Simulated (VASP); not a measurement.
Input:

```xyz
6
Lattice="4.8731 0.0000 0.0000 0.0000 4.8731 0.0000 0.0000 0.0000 3.3104" Properties=species:S:1:pos:R:3 pbc="T T T"
Mn     2.4239     2.4270     1.6716
Mn     0.0008    -0.0260    -0.0313
F      3.4041     3.3986    -0.0016
F      1.4677     1.5054    -0.0027
F      3.9377     0.9355     1.6444
F      0.9485     3.9422     1.6852
```

Computed with LDA (Ceperley-Alder, Perdew-Zunger) + U (Dudarev), VASP's LDA PAW potentials (set 64) (plane waves; VASP). Numerical set-up: 400 eV cut-off, 3×3×5 Γ-centred mesh, Gaussian smearing of 0.050 eV, potentials Mn_pv F, U − J: Mn 3.90 eV.

At this cut-off the stress carries a Pulay error, which pulls relaxed volumes low. The run has a spin-polarised start. It ended ferromagnetic (10 μB per cell), whereas real MnF2 orders antiferromagnetically. Other spin orders were not tried in this run.

Q: Give the force on each atom (eV/Å).

A: 
```json
[
 {"atom": "Mn1", "Fx": "0.145", "Fy": "0.019", "Fz": "-0.122"},
 {"atom": "Mn2", "Fx": "0.011", "Fy": "0.273", "Fz": "0.322"},
 {"atom": "F3", "Fx": "-0.271", "Fy": "-0.266", "Fz": "0.056"},
 {"atom": "F4", "Fx": "0.067", "Fy": "0.022", "Fz": "0.074"},
 {"atom": "F5", "Fx": "-0.136", "Fy": "0.120", "Fz": "-0.069"},
 {"atom": "F6", "Fx": "0.184", "Fy": "-0.169", "Fz": "-0.262"}
]
```

Q: Give the stress tensor in GPa (positive for a compressed cell).

A: 
```
-13.53    0.19   -0.30
  0.19  -13.54    0.18
 -0.30    0.18  -14.36
```
The pressure is its mean diagonal, -13.81 GPa.

The structure comes from a computed database's MnF2 entry; how it stands against other phases isn't given here. The cell was not relaxed at this level, atoms are displaced from their ideal sites. The k-mesh is coarse (spacing up to 0.43 per Å, 2π included), so the numbers may not be converged in it.
